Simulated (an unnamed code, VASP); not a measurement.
# MoS3: VASP beside the unnamed code, part 2 of 2

One calculation is typed for both programs; each brings its own data sets. How far apart do they land? The cell is generated by rule, not measured, and may not be a known phase. Of the first pair: The cell is taken from a series of runs on this material, whose earlier steps may have relaxed, scaled, displaced or heated it; both programs get it as it stands.

VASP 6.6.1 and the unnamed code.

So far: Starting point; VASP: relaxation of cell and atoms, PBEsol, pair 1; the unnamed code: relaxation of cell and atoms, PBEsol, pair 1; Side by side.

### 5. VASP: relaxation of cell and atoms, PBEsol, pair 2

Level of this step: PBEsol, no spin polarisation; plane waves and PAW (Mo_sv, S); invented cell (VASP).

The relaxed volume is the usual yardstick between codes: in a stiff, nearly cubic crystal its relative difference is about their pressure difference at one cell divided by the bulk modulus. Its start cell is another than that of the pair before, and may be another structure of the material.

INCAR reads:

```
SYSTEM = MoS3
PREC = Accurate
ENCUT = 500
EDIFF = 1E-07
NELM = 120
ISMEAR = 0
SIGMA = 0.1
LREAL = .FALSE.
ALGO = Normal
GGA = PS
NBANDS = 22
LASPH = .TRUE.
LORBIT = 11
LWAVE = .FALSE.
LCHARG = .FALSE.
ISIF = 3
IBRION = 2
NSW = 80
EDIFFG = -0.005
GGA_COMPAT = .FALSE.
NELMIN = 4
KPAR = 2
```

POSCAR reads:

```
MoS3
1.0
    4.6339144295      0.0000000000      0.0000000000
    0.0000000000      4.6339144295      0.0000000000
    0.0000000000      0.0000000000      4.6339144295
Mo S
1 3
Direct
    0.0000000000      0.0000000000      0.0000000000
    0.0000000000      0.0000000000      0.5000000000
    0.0000000000      0.5000000000      0.0000000000
    0.5000000000      0.0000000000      0.0000000000
```

KPOINTS reads:

```
Automatic mesh
0
Gamma
6 6 6
0 0 0
```

PAW data sets: Mo_sv and S (PBE family, release 64).

Run with:

```
$ mpirun -np 2 vasp_std
```

Numbers of over 12 decimals in the logs are rounded to 6 here.

What it wrote:

```text
[banner, memory and clock lines left out]
running    2 mpi-ranks, on    1 nodes
[...]
[... a notice as in an earlier step ...]

 LDA part: xc-table for (Slater+PW92), standard interpolation
 POSCAR, INCAR and KPOINTS ok, starting setup
[...]
entering main loop
       N       E                     dE             d eps       ncg     rms          rms(c)
DAV:   1     0.207139808469E+03    0.20714E+03   -0.14994E+04   984   0.127E+03
DAV:   2    -0.163579708486E+02   -0.22350E+03   -0.21338E+03  1134   0.302E+02
DAV:   3    -0.276326673939E+02   -0.11275E+02   -0.10996E+02  1086   0.618E+01
DAV:   4    -0.278445016386E+02   -0.21183E+00   -0.21155E+00  1038   0.901E+00
[...]
DAV:  14    -0.248641514230E+02    0.11042E-04   -0.14542E-05  1036   0.350E-02    0.386E-03
DAV:  15    -0.248641522562E+02   -0.83326E-06   -0.17716E-06   948   0.765E-03    0.356E-03
DAV:  16    -0.248641522421E+02    0.14083E-07   -0.74300E-08   746   0.215E-03
   1 F= -.24864152E+02 E0= -.24843442E+02  d E =-.248642E+02
[...]
DAV:   9    -0.248641402410E+02    0.60194E-07   -0.78997E-09   692   0.617E-04
   2 F= -.24864140E+02 E0= -.24843406E+02  d E =0.120011E-04
 trial-energy change:    0.000012  1 .order    0.000010   -0.000214    0.000233
 step:   0.4705(harm=  0.4785)  dis= 0.00000  next Energy=   -24.864202 (dE=-0.500E-04)
[...]
N       E                     dE             d eps       ncg     rms          rms(c)
DAV:   1    -0.248649215145E+02   -0.78121E-03   -0.13126E-02   958   0.100E+00    0.287E-01
DAV:   2    -0.248652407009E+02   -0.31919E-03   -0.32748E-03   970   0.564E-01    0.235E-01
DAV:   3    -0.248642397129E+02    0.10010E-02   -0.10745E-03   940   0.305E-01    0.518E-02
DAV:   4    -0.248641971308E+02    0.42582E-04   -0.20477E-04   898   0.103E-01    0.198E-02
DAV:   5    -0.248641993048E+02   -0.21740E-05   -0.43850E-06  1252   0.152E-02    0.159E-02
DAV:   6    -0.248642021018E+02   -0.27970E-05   -0.72509E-07   934   0.561E-03    0.237E-03
DAV:   7    -0.248642019878E+02    0.11403E-06   -0.32011E-07   882   0.400E-03    0.937E-04
DAV:   8    -0.248642019630E+02    0.24747E-07   -0.27072E-08   572   0.133E-03
   3 F= -.24864202E+02 E0= -.24843482E+02  d E =-.497209E-04
[...]
reached required accuracy - stopping structural energy minimisation
```

OUTCAR, selected parts (step 5):

```text
  Total        0.0004559      0.0004559      0.0004559     -0.0000000     -0.0000000      0.0000000
  in kB        0.0073306      0.0073306      0.0073306     -0.0000000     -0.0000000      0.0000000
  external PRESSURE =       0.0073306 kB  Pullay stress =       0.0000000 kB

 POSITION                                       TOTAL-FORCE (eV/Angst)
 -----------------------------------------------------------------------------------
      0.00000      0.00000      0.00000        -0.000000      0.000000      0.000000
      0.00000      0.00000      2.31797        -0.000000      0.000000      0.000000
     -0.00000      2.31797     -0.00000         0.000000     -0.000000      0.000000
      2.31797     -0.00000     -0.00000         0.000000      0.000000      0.000000
 -----------------------------------------------------------------------------------
    total drift:                               -0.000000     -0.000000     -0.000000

  FREE ENERGIE OF THE ION-ELECTRON SYSTEM (eV)
  ---------------------------------------------------
  free  energy   TOTEN  =       -24.8642019630 eV

  energy  without entropy=      -24.8227613021  energy(sigma->0) =      -24.84348163

[... 1 part as in an earlier step ...]

[... 3 further parts left out ...]
[key lines of the parts left out:]
E-fermi :   3.1956
```

The k-mesh is coarse for a metal.

### 6. The unnamed code: relaxation of cell and atoms, PBEsol, pair 2

Its own start cell and the same functional, mesh and smearing now go to the unnamed code, which takes its cutoff from its data sets.

The two relaxations start from unlike cells of this crystal, so only their ends are compared.

input.yaml reads:

```yaml
crystal:
  lattice:
    - [4.15815, 0.0, 0.0]
    - [0.0, 4.15815, 0.0]
    - [0.0, 0.0, 4.15815]
  atoms:
    - { symbol: Mo, position: [0.0, 0.0, 0.0] }
    - { symbol: S, position: [0.0, 0.0, 0.5] }
    - { symbol: S, position: [0.0, 0.5, 0.0] }
    - { symbol: S, position: [0.5, 0.0, 0.0] }
kpoints:
  mp_grid: { grid: [6, 6, 6] }
hamiltonian:
  xc: pbesol
  pseudopotentials: { kind: nc, accuracy: standard }
scf:
  occupations: { method: gaussian, width: 0.1 }
output:
  forces: true
  stress: true
  eigenvalues: true
relax:
  adjacent_minimum: "off"
  f_tol: 0.05
  max_steps: 80
  cell: { stress_tol: 0.5 }
```

Run with:

```
$ dft run input.yaml --threads 4 --pin off --max-ram 7168MiB --backend cpu --events-out ev --progress --plain --runs-dir out
```

What it wrote:

```text
[...]
Crystal: 4 atoms, lattice volume = 71.895 Å³
Basis set: ecut = 1088.45545 eV, 5887 PW (Γ), exchange–correlation on 90×90×90 points (8 copies of the dense FFT grid, shifted against one another)
Bands: 20, of which v1, the nominal top of the filled ones, is band 16 counted from 1 (15 counted from 0)
Symmetry: 48 space group operations
[...]
k-points: 20 of 216
[...]
k-point 19: bands = [... 12 lower, 0.3597, 5.8126, 5.8126, 5.8126, 7.0382, 7.0382, 7.0382, 9.9742]
--- Relaxed structure (5 steps of the walk, 5 accepted, 1 SCFs on fresh bases) ---
[...]
cell:  # Å, volume = 99.2376 Å³
    - [4.629764, 0, 0]
    - [0, 4.629764, 0]
    - [0, 0, 4.629764]
  atoms:
    - { symbol: Mo, position: [0, 0, 0] }
    - { symbol: S, position: [0, 0, 0.5] }
    - { symbol: S, position: [0, 0.5, 0] }
    - { symbol: S, position: [0.5, 0, 0] }
[key lines of the parts left out:]
SCF converged after 5 iterations
Free energy (F): -2811.615216 eV
Fermi energy:    5.373902 eV
P = ⅓ Tr σ = 0.4605 GPa (4.605 kbar)
```

The job ended after 11 s (4 threads of Arm Neoverse V2, shared host).

### 7. Side by side

The two programs side by side:

| quantity | unnamed code | VASP | difference |
| --- | --- | --- | --- |
| volume (Å³) | 99.24 | 99.64 | -0.40 % |
| edge a after relaxation, in the typed setting (Å) | 4.630 | 4.636 | -0.13 % |

### 8. VASP: relaxation of cell and atoms, PBEsol, pair 3

The relaxed volume is the usual yardstick between codes: in a stiff, nearly cubic crystal its relative difference is about their pressure difference at one cell divided by the bulk modulus. This pair takes another cell of the material, with 8 atoms against 4 for the pair before.

INCAR, as its differences from that of step 5:

```diff
@@ -5,4 +5,4 @@
 NELM = 120
-ISMEAR = 0
-SIGMA = 0.1
+ISMEAR = 1
+SIGMA = 0.15
 LREAL = .FALSE.
@@ -10,3 +10,3 @@
 GGA = PS
-NBANDS = 22
+NBANDS = 40
 LASPH = .TRUE.
```

POSCAR reads:

```
MoS3
1.0
    6.4918230000      0.0000000000      0.0000000000
    0.0000000000      6.4918230000      0.0000000000
    0.0000000000      0.0000000000      4.7013200000
Mo S
2 6
Direct
    0.0000000000      0.5000000770      0.9320334502
    0.5000000000      0.0000000770      0.0679665498
    0.2500000000      0.2500000770      0.0000000000
    0.7500000000      0.7500000770      0.0000000000
    0.7500000000      0.2500000770      0.0000000000
    0.2500000000      0.7500000770      0.0000000000
    0.5000000000      0.0000000770      0.5332609778
    0.0000000000      0.5000000770      0.4667390222
```

KPOINTS reads:

```
Automatic mesh
0
Gamma
6 6 8
0 0 0
```

Run with:

```
$ mpirun -np 2 vasp_std
```

What it wrote:

```text
[banner, memory and clock lines left out]
running    2 mpi-ranks, on    1 nodes
[...]
[... a notice as in an earlier step ...]

 LDA part: xc-table for (Slater+PW92), standard interpolation
 POSCAR, INCAR and KPOINTS ok, starting setup
[...]
entering main loop
       N       E                     dE             d eps       ncg     rms          rms(c)
DAV:   1     0.488728284941E+03    0.48873E+03   -0.33011E+04  4504   0.139E+03
DAV:   2    -0.222410384275E+02   -0.51097E+03   -0.49201E+03  5064   0.328E+02
DAV:   3    -0.547627617173E+02   -0.32522E+02   -0.31375E+02  4960   0.762E+01
DAV:   4    -0.556494175999E+02   -0.88666E+00   -0.88063E+00  4768   0.130E+01
[...]
DAV:  16    -0.500502349625E+02   -0.46516E-05   -0.46873E-06  3896   0.778E-03    0.279E-03
DAV:  17    -0.500502351406E+02   -0.17807E-06   -0.39764E-07  4072   0.234E-03    0.166E-03
DAV:  18    -0.500502351702E+02   -0.29653E-07   -0.37924E-08  2432   0.923E-04
   1 F= -.50050235E+02 E0= -.50047773E+02  d E =-.500502E+02
[... from here on, the cycles between the ionic steps are left out ...]
   2 F= -.50050181E+02 E0= -.50047702E+02  d E =0.543015E-04
   3 F= -.50050323E+02 E0= -.50047854E+02  d E =-.877840E-04
   4 F= -.50050323E+02 E0= -.50047854E+02  d E =-.879031E-04
   5 F= -.50050338E+02 E0= -.50047868E+02  d E =-.149994E-04
   6 F= -.50050348E+02 E0= -.50047875E+02  d E =-.247180E-04
   7 F= -.50050349E+02 E0= -.50047874E+02  d E =-.103883E-05
 trial-energy change:   -0.000001  1 .order   -0.000001   -0.000007    0.000005
 step:   0.6896(harm=  0.6896)  dis= 0.00024  next Energy=   -50.050350 (dE=-0.199E-05)
 reached required accuracy - stopping structural energy minimisation
```

From OUTCAR (step 8):

```text
  Total       -0.0140181     -0.0140181      0.0093176      0.0000000      0.0000000      0.0000000
  in kB       -0.1134178     -0.1134178      0.0753867      0.0000000      0.0000000      0.0000000
  external PRESSURE =      -0.0504829 kB  Pullay stress =       0.0000000 kB

 POSITION                                       TOTAL-FORCE (eV/Angst)
 -----------------------------------------------------------------------------------
      0.00000      3.24461      4.38120        -0.000000     -0.000000      0.001768
      3.24461      0.00000      0.32136        -0.000000      0.000000     -0.001768
      1.62230      1.62231      0.00000         0.000000      0.000000      0.000000
      4.86691      4.86691      0.00000         0.000000      0.000000      0.000000
      4.86691      1.62231      4.70257        -0.000000     -0.000000      0.000000
      1.62230      4.86691      4.70257         0.000000     -0.000000      0.000000
      3.24461      0.00000      2.50624        -0.000000      0.000000      0.004430
      6.48922      3.24461      2.19633        -0.000000     -0.000000     -0.004430
 -----------------------------------------------------------------------------------
    total drift:                                0.000000     -0.001589      0.000000

  FREE ENERGIE OF THE ION-ELECTRON SYSTEM (eV)
  ---------------------------------------------------
  free  energy   TOTEN  =       -50.0503488301 eV

  energy  without entropy=      -50.0429246560  energy(sigma->0) =      -50.04787411

[... 1 part as in an earlier step ...]

[... 3 further parts left out ...]
[key lines of the parts left out:]
E-fermi :   3.2506
```

The run keeps the 16 symmetry operations of its start, so it cannot find a distortion of lower symmetry.

### 9. The unnamed code: relaxation of cell and atoms, PBEsol, pair 3

The same cell, functional, mesh and smearing now go to the unnamed code, which takes its cutoff from its data sets.

The cell is taken from a series of runs on this material, whose earlier steps may have relaxed, scaled, displaced or heated it; both programs get it as it stands.

input.yaml reads:

```yaml
crystal:
  lattice:
    - [6.4918230434, 0.0, 0.0]
    - [0.0, 6.4918230434, 0.0]
    - [0.0, 0.0, 4.7013196377]
  atoms:
    - { symbol: Mo, position: [0.0, 0.5, 0.9320334561] }
    - { symbol: Mo, position: [0.5, 0.0, 0.0679665439] }
    - { symbol: S, position: [0.25, 0.25, 0.0] }
    - { symbol: S, position: [0.75, 0.75, 0.0] }
    - { symbol: S, position: [0.75, 0.25, 0.0] }
    - { symbol: S, position: [0.25, 0.75, 0.0] }
    - { symbol: S, position: [0.5, 0.0, 0.5332610176] }
    - { symbol: S, position: [0.0, 0.5, 0.4667389824] }
kpoints:
  mp_grid: { grid: [6, 6, 8] }
hamiltonian:
  xc: pbesol
  pseudopotentials: { kind: nc, accuracy: standard }
scf:
  occupations: { method: methfessel_paxton, width: 0.15 }
output:
  forces: true
  stress: true
  eigenvalues: true
relax:
  adjacent_minimum: "off"
  f_tol: 0.001
  max_steps: 60
  cell: { stress_tol: 0.01 }
```

Run with:

```
$ dft run input.yaml --threads 4 --pin off --max-ram 7168MiB --backend cpu --events-out ev --progress --plain --runs-dir out
```

What it wrote:

```text
[...]
Crystal: 8 atoms, lattice volume = 198.131 Å³
Basis set: ecut = 1088.45545 eV, 16181 PW (Γ), exchange–correlation on 144×144×108 points (8 copies of the dense FFT grid, shifted against one another)
Bands: 40, of which v1, the nominal top of the filled ones, is band 32 counted from 1 (31 counted from 0)
Symmetry: 16 space group operations
[...]
k-points: 50 of 288
[...]
- [0.0, 0.0, 4.7013196377]
  atoms:
    - { symbol: Mo, position: [0.0, 0.500000, 0.9320334561] }
    - { symbol: Mo, position: [0.500000, 0.0, 0.0679665439] }
    - { symbol: S, position: [0.250000, 0.250000, 0.0] }
    - { symbol: S, position: [0.750000, 0.750000, 0.0] }
    - { symbol: S, position: [0.750000, 0.250000, 0.0] }
    - { symbol: S, position: [0.250000, 0.750000, 0.0] }
    - { symbol: S, position: [0.500000, 0.0, 0.5332610176] }
    - { symbol: S, position: [0.0, 0.500000, 0.466739] }
[key lines of the parts left out:]
SCF converged after 7 iterations
Free energy (F): -5623.549632 eV
Fermi energy:    5.389617 eV
P = ⅓ Tr σ = 0.0064 GPa (0.064 kbar)
```

Wall time 54 s (4 threads of Arm Neoverse V2, shared host).

### 10. Differences

Compared:

| quantity | unnamed code | VASP | difference |
| --- | --- | --- | --- |
| volume (Å³) | 198.13 | 198.02 | +0.05 % |
| edge a after relaxation, in the typed setting (Å) | 6.492 | 6.489 | +0.04 % |
| edge c after relaxation, in the typed setting (Å) | 4.701 | 4.703 | -0.03 % |

### 11. Summary of results

```yaml
difference_in_volume_relaxation_of_cell_and_atoms_pbesol_pair_1: 0.079 %
difference_in_volume_relaxation_of_cell_and_atoms_pbesol_pair_2: -0.40 %
difference_in_volume_relaxation_of_cell_and_atoms_pbesol_pair_3: 0.054 %
```

In words: The difference in volume is -0.40 % (relaxation of cell and atoms, PBEsol, pair 2), within the 1.2 % picked in this series as the mark of a large difference, as far as the stopping tolerances let one tell. 1 further pair of this series is not shown here. Such differences can come from data sets, numerical settings and the points named under the comparisons, not from the functional's error against experiment.

[Lines on the potential files, build, host, timing and source positions are cut from VASP's logs without a mark.]

[Logs are printed without paths, hosts, clocks, repeated set-up lines and the standing remarks that a program may print on its own settings, such as how far it seeks lower states.]

[Hosts, paths, dates, database ids (printed as entryN), source tags and the programs' standing remarks are cut or masked in the printed files.]

[VASP runs that did not converge can be left out without a line of their own.]
